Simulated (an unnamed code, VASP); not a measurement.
# TeWSe: VASP beside the unnamed code, part 2 of 2

Aim: how closely do two programs agree when they are given the same cell, functional and k mesh? The cell is taken from a series of runs on this material, whose earlier steps may have relaxed, scaled, displaced or heated it; both programs get it as it stands.

VASP 6.6.1 and the unnamed code.

So far: Starting point; VASP: zone-centre phonons, PBEsol.

## (3) the unnamed code: zone-centre phonons, PBEsol

Level of this step: the unnamed code beside VASP: Kohn-Sham DFT, plane waves, PBEsol (unnamed code).

The unnamed code runs on its PAW soft_1 files.

The same cell, functional and mesh now go to the unnamed code, which takes its cutoff from its data sets.

File input.yaml:

```yaml
crystal:
  lattice:
    - [3.279890137, 0.0, 0.0]
    - [-1.6399450685, 2.8404681803, 0.0]
    - [0.0, 0.0, 30.4]
  atoms:
    - { symbol: W, position: [0.3333333333, 0.6666666667, 0.3306500606] }
    - { symbol: Se, position: [0.6666666667, 0.3333333333, 0.3851883982] }
    - { symbol: Te, position: [0.6666666667, 0.3333333333, 0.2677141727] }
  periodic: [true, true, false]
kpoints:
  mp_grid: { grid: [9, 9, 1] }
hamiltonian:
  xc: pbesol
  pseudopotentials: { kind: paw, paw: { folder: soft_1 }, xc_functional: pbe }
scf:
  occupations: { method: fixed }
output:
  eigenvalues: true
phonons:
  method: dfpt
```

Run with:

```
> dft run input.yaml --threads 4 --pin off --max-ram 16384MiB --backend cpu --events-out ev --progress --plain --runs-dir out
```

Numbers of over 12 decimals in the logs are rounded to 6 here.

The program printed:

```text
Engine: dft, aarch64-unknown-linux-gnu
Pseudopotentials: kind: paw
Pseudopotential: W, paw, valence charge 14, recommended cutoff 420 eV (normal), soft_1/W.paw
Pseudopotential: Se, paw, valence charge 16, recommended cutoff 420 eV (normal), soft_1/Se.paw
Pseudopotential: Te, paw, valence charge 16, recommended cutoff 420 eV (normal), soft_1/Te.paw
Functional definition: PBEsol
  exchange = pbesol_x
  correlation = pbesol_c
Crystal: 3 atoms, lattice volume = 283.219 Å³
Basis set: ecut = 420 eV, 5681 PW (Γ), exchange–correlation on 48×48×432 points (8 copies of the dense FFT grid, shifted against one another)
Bands: 28, of which v1, the nominal top of the filled ones, is band 23 counted from 1 (22 counted from 0)
Symmetry: 6 space group operations
k-points: 25 of 81 (irreducible under 2 space group operations, time reversal used)
Non-local potential: W, projectors of the file, l = 0: 3, l = 1: 2, l = 2: 2, l = 3: 1
Non-local potential: Se, projectors of the file, l = 0: 2, l = 1: 2, l = 2: 3, l = 3: 1
Non-local potential: Te, projectors of the file, l = 0: 2, l = 1: 2, l = 2: 2, l = 3: 1
PAW form: soft (Blöchl's): semilocal exchange-correlation on the pseudo side does not see the compensation charge
PAW frozen core: W, regenerated for the run's functional, and the local potential with it (the file was generated under x = pbe(κ = 0.804, μ = 0.219515), c = pbe(β = 0.066725))
PAW frozen core: Se, regenerated for the run's functional, and the local potential with it (the file was generated under x = pbe(κ = 0.804, μ = 0.219515), c = pbe(β = 0.066725))
PAW frozen core: Te, regenerated for the run's functional, and the local potential with it (the file was generated under x = pbe(κ = 0.804, μ = 0.219515), c = pbe(β = 0.066725))
PAW one-centre angular grid: W, 590 points (default); XC on 64 Gauss nodes
PAW one-centre angular grid: Se, 590 points (default); XC on 64 Gauss nodes
PAW one-centre angular grid: Te, 590 points (default); XC on 64 Gauss nodes
Initial density: superposition of atomic densities (neutral atoms: chi_scale 0, normalization atom)
Initial wavefunctions: pseudopotential atomic-orbital guess
Functional: x = pbesol(κ = 0.804, μ = 0.123457), c = pbesol(β = 0.046)
SCF iter   1: F=—  HF=-22584.749664 eV  |F-HF|=—  |Δ(HF+E_count)|=         —  Δρ=1.57e-2  dr2=3.41e0  ethr=3.10e-3  ⟨swp⟩=7.6  Hψ=3617  notcnv=0  defer=71
preconditioner: auto → Resta (q_TF=auto, 2.015 Å⁻¹)  ε∞=2.2  [insulator: Δε(μ)=1.665 eV  Ē_g=8.673 eV  n_scr=18 (ndim 8)  ℏωp=9.4 eV  f_vac=0.747  ε∞_Penn≈2.2  vacuum switching on, ρ_ref=5.5e-3 e/Å³]
SCF iter   2: F=—  HF=-22584.842556 eV  |F-HF|=—  |Δ(HF+E_count)|=   9.29e-2  Δρ=1.73e-2  dr2=6.96e0  ethr=3.10e-3  ⟨swp⟩=6.4  Hψ=1947  notcnv=0  defer=72
SCF iter   3: F=—  HF=-22584.246325 eV  |F-HF|=—  |Δ(HF+E_count)|=   5.96e-1  Δρ=7.55e-3  dr2=3.37e-1  ethr=3.10e-3  ⟨swp⟩=4.4  Hψ=1505  notcnv=0  defer=72
SCF iter   4: F=—  HF=-22584.221260 eV  |F-HF|=—  |Δ(HF+E_count)|=   2.51e-2  Δρ=4.05e-3  dr2=2.01e-1  ethr=7.32e-4  ⟨swp⟩=4.1  Hψ=1344  notcnv=0  defer=75
SCF iter   5: F=—  HF=-22584.198559 eV  |F-HF|=—  |Δ(HF+E_count)|=   2.27e-2  Δρ=1.53e-3  dr2=5.38e-3  ethr=4.38e-4  ⟨swp⟩=3.2  Hψ=1084  notcnv=0  defer=73
SCF iter   6: F=—  HF=-22584.198233 eV  |F-HF|=—  |Δ(HF+E_count)|=   3.27e-4  Δρ=5.09e-4  dr2=2.02e-3  ethr=1.17e-5  ⟨swp⟩=4.9  Hψ=1783  notcnv=0  defer=75
SCF iter   7: F=—  HF=-22584.198227 eV  |F-HF|=—  |Δ(HF+E_count)|=   5.29e-6  Δρ=1.54e-4  dr2=5.71e-5  ethr=4.40e-6  ⟨swp⟩=2.8  Hψ=958  notcnv=0  defer=75
SCF iter   8: F=—  HF=-22584.198261 eV  |F-HF|=—  |Δ(HF+E_count)|=   3.39e-5  Δρ=4.17e-5  dr2=1.48e-5  ethr=1.24e-7  ⟨swp⟩=4.5  Hψ=1600  notcnv=0  defer=74
SCF iter   9: F=—  HF=-22584.198269 eV  |F-HF|=—  |Δ(HF+E_count)|=   7.43e-6  Δρ=7.99e-6  dr2=4.49e-7  ethr=3.21e-8  ⟨swp⟩=3.0  Hψ=1059  notcnv=0  defer=74
SCF iter  10: F=—  HF=-22584.198256 eV  |F-HF|=—  |Δ(HF+E_count)|=   1.24e-5  Δρ=2.43e-6  dr2=2.39e-8  ethr=9.76e-10  ⟨swp⟩=3.9  Hψ=1595  notcnv=0  defer=74
SCF iter  11: F=—  HF=-22584.198256 eV  |F-HF|=—  |Δ(HF+E_count)|=   2.02e-8  Δρ=6.93e-7  dr2=8.41e-9  ethr=5.19e-11  ⟨swp⟩=3.2  Hψ=1469  notcnv=0  defer=72
SCF iter  12: F=—  HF=-22584.198256 eV  |F-HF|=—  |Δ(HF+E_count)|=   1.74e-9  Δρ=3.01e-7  dr2=1.75e-9  ethr=1.83e-11  ⟨swp⟩=3.0  Hψ=1382  notcnv=0  defer=72
SCF iter  13: F=—  HF=-22584.198256 eV  |F-HF|=—  |Δ(HF+E_count)|=   1.34e-9  Δρ=1.13e-7  dr2=1.29e-10  ethr=3.81e-12  ⟨swp⟩=3.0  Hψ=974  notcnv=0  defer=71
SCF iter  14: F=—  HF=-22584.198256 eV  |F-HF|=—  |Δ(HF+E_count)|=  3.13e-10  Δρ=1.26e-7  dr2=1.87e-10  ethr=1.00e-12  ⟨swp⟩=28.7  Hψ=7638  notcnv=0
SCF iter  15: F=-22584.198256 eV  HF=-22584.198256 eV  |F-HF|=7.28e-12  |Δ(HF+E_count)|=  2.91e-11  Δρ=1.66e-8  dr2=3.75e-12  ethr=1.00e-12  ⟨swp⟩=8.8  Hψ=4084  notcnv=0
SCF 1 converged in 15 iterations: F = -22584.198256 eV  dr2 = 3.75e-12
  greatest PAW one-centre occupation: 1.000 electrons in one spin orbital (limit 2), on the Se atom at site 1 (counted from 0), in its partial waves of l = 2
DFPT response loops at Γ: preconditioner auto → none (the input reference at scf.mixing.eps_inf says where Resta's filter doesn't serve); β = 0.50; Broyden in place of MSR1
SCF converged after 15 iterations
Free energy (F): -22584.198256 eV
Harris-Foulkes:  -22584.198256 eV  (|F-HF|=7.28e-12)
Internal energy: -22584.198256 eV  (E = F + TS)
E sigma→0 (E₀):  -22584.198256 eV
Fermi energy:    -4.920558 eV
--- Per-component energies (eV) ---
  E_band       = -1529.745809
  E_kinetic    = 710.534449
  E_local      = -123578.120632  (includes V_loc(G=0)·N_el)
  E_nonlocal   = -305.731554
  E_hartree    = 61410.568616
  E_xc         = -473.842938
  E_vxc        = -425.838515  (∫ρ·V_xc dr)
  E_paw        = -15132.344434  (= ΣΔE_a)
  E_vpaw       = -751.726926  (= ΣTr[D̂ρ^β])
  E_aug_tail   = -0.000148  (compensation charges beyond the density's cutoff)
  E_ewald      = 54783.133263
  E_core_change = 1.605121  (= ΣΔE_core)
  E_smearing   = -0.000000  (= −TS)
  E_closure    = -0.000000  (closes the sum)
  Σ components = -22584.198256   (vs F -22584.198256, Δ=0.00e0)
--- Band table (eV; the first three rows and the last of 25) ---
  k-point 0: bands = [... 19 lower, -6.8295, -5.5056, -5.3955, -5.3955, -1.6397 (-1.6397°), -1.6397 (-1.6397°), -1.0035, -0.6278, ... 1 higher]
  k-point 1: bands = [... 19 lower, -6.7148, -5.8248, -5.6191, -5.3668, -2.2017, -1.6912 (-1.6912°), -1.6271 (-1.6271°), -0.7824, ... 1 higher]
  k-point 2: bands = [... 19 lower, -6.7581, -6.5093, -5.7110, -5.6923, -3.1314, -2.0538, -2.0488, -0.6320, ... 1 higher]
  k-point 24: bands = [... 19 lower, -8.3117, -7.5634, -6.5541, -5.3025, -3.3812, -2.1426, -1.9839, -0.5524, ... 1 higher]
  ° read free of the cell's end (the report's vacuum.weakly_bound_levels)
--- Phonons (Γ-DFPT): 6 representative perturbations + reference, on 25 of 81 k-points (Σ response iterations 24) ---
  k mesh reduced under 2 symmetry operations, with k and −k counted as one. Each operation leaves every solved perturbation unchanged. A smaller set is not used because it would not reduce the number of displacements times k-points to solve
  ASR residual: 5.163e-5 → 0.000e0 eV/Å²; symmetrization residual: 3.128e-5 eV/Å²
  ASR residual per site (eV/Å²): 3.38e-5 2.59e-5 5.16e-5
  Γ frequencies (cm⁻¹): 0.00 0.00 0.00 139.83 139.83 203.06 229.61 229.61 290.29
  non-analytic LO–TO correction: not included (Born effective charges unavailable; polar crystals: no LO–TO splitting at Γ)
```

Elapsed: 45 s, on 4 threads of Arm Neoverse V1, shared host; peak memory 1.2 GiB.

The column dr2 measures how far the density is from self-consistency, as an energy; F and HF (Harris–Foulkes) agree once it is small.

## (4) Side by side

Known differences besides the potentials themselves: fixed occupations in the unnamed code, narrow Gaussian smearing in VASP; the unnamed code cuts the interaction across the vacuum, VASP repeats the sheet without a dipole correction; the data sets hold 46 valence electrons in the unnamed code (on its PAW soft_1 files) and 18 in VASP; the cutoff is 420 eV in the unnamed code and 600 eV in VASP; the unnamed code makes its cores anew for this functional, VASP keeps those of its PBE data sets. Total energies have different zeros and are not compared.

Compared:

```
                  quantity  unnamed  VASP  difference
optical mode 1 to 2 (cm⁻¹)   139.8  139.8     +0.00 %
     optical mode 3 (cm⁻¹)   203.1  204.3     -0.61 %
optical mode 4 to 5 (cm⁻¹)   229.6  230.0     -0.17 %
     optical mode 6 (cm⁻¹)   290.3  291.0     -0.25 %
```

Modes are paired by rising frequency, not by their patterns, so a pair may set unlike modes beside each other; they are those without the splitting of longitudinal modes. Where the cell holds vacuum, a pressure given here is an average over it and none of the material.

## (5) Summary of results

```json
{"r.m.s. difference of the optical zone-centre modes, each program's sorted by frequency (zone-centre phonons, PBEsol)": "0.63 cm⁻¹", "difference in optical mode 3 (zone-centre phonons, PBEsol)": "-0.6 %"}
```

**Reading.** The r.m.s. difference of the optical zone-centre modes, each program's sorted by frequency is 0.63 cm⁻¹ (zone-centre phonons, PBEsol). The data sets hold unlike numbers of valence electrons (46 in the unnamed code and 18 in VASP), so part of the differences may come from the potentials. Among the rows given in per cent, the largest difference of the zone-centre phonons, PBEsol pair is in optical mode 3, -0.6 %. How closely two codes agree says nothing of how well the functional describes the real material.

[Lines on the potential files, build, host, timing and source positions are cut from VASP's logs without a mark.]

[Logs are printed without paths, hosts, clocks, repeated set-up lines and the standing remarks that a program may print on its own settings, such as how far it seeks lower states.]

[Hosts, paths, dates, database ids (printed as entryN), source tags and the programs' standing remarks are cut or masked in the printed files.]

[VASP runs that did not converge can be left out without a line of their own.]
